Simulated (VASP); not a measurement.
Data:

```
V
1.0
   -1.45989     1.45989     1.45989
    1.45989    -1.45989     1.45989
    1.45989     1.45989    -1.45989
V
1
Direct
  0.00000   0.00000   0.00000
```

Level of theory: LDA (Ceperley-Alder, Perdew-Zunger), VASP's LDA PAW potentials (set 64) (plane waves; VASP). Run with 480 eV cut-off, 20×20×20 Γ-centred mesh, first-order Methfessel-Paxton smearing of 0.10 eV, potentials V_sv.

Each row applies one change to this cell, which was relaxed at other settings and keeps the small stress of the first row; at a fixed cut-off the stress holds a Pulay part, so it need not integrate to ΔE exactly. Stress is in GPa, positive when the cell is compressed.

| change | ΔE (meV/atom) | σxx | σyy | σzz | largest shear component, with its sign (GPa) | largest force (eV/Å) |
|---|---|---|---|---|---|---|
| none | 0.0 | 1.57 | 1.57 | 1.57 | 0.00 | 0.000 |
| isotropic strain of +0.5 % | -0.5 | -1.57 | -1.57 | -1.57 | 0.00 | 0.000 |
| isotropic strain of -0.5 % | 4.2 | 4.92 | 4.92 | 4.92 | 0.00 | 0.000 |
| isotropic strain of +1.0 % | 2.7 | -4.53 | -4.53 | -4.53 | 0.00 | 0.000 |
| isotropic strain of -1.0 % | 12.4 | 8.49 | 8.49 | 8.49 | 0.00 | 0.000 |
| isotropic strain of +1.5 % | 9.3 | -7.32 | -7.32 | -7.32 | 0.00 | 0.000 |
| isotropic strain of -1.5 % | 24.7 | 12.26 | 12.26 | 12.26 | 0.00 | 0.000 |
| isotropic strain of +2.0 % | 19.2 | -9.94 | -9.94 | -9.94 | 0.00 | 0.000 |
| isotropic strain of -2.0 % | 41.2 | 16.26 | 16.26 | 16.26 | 0.00 | 0.000 |
| isotropic strain of +2.5 % | 32.3 | -12.39 | -12.39 | -12.39 | 0.00 | 0.000 |
| isotropic strain of -2.5 % | 62.2 | 20.48 | 20.48 | 20.48 | 0.00 | 0.000 |
| isotropic strain of +3.0 % | 48.5 | -14.68 | -14.68 | -14.68 | 0.00 | 0.000 |
| isotropic strain of -3.0 % | 87.8 | 24.95 | 24.95 | 24.95 | 0.00 | 0.000 |

Failed runs are left out, and for metals the shear rows, which the mesh's noise covers.

The compound is V in the bcc structure. The run is not spin-polarised, so no magnetic state was tried.
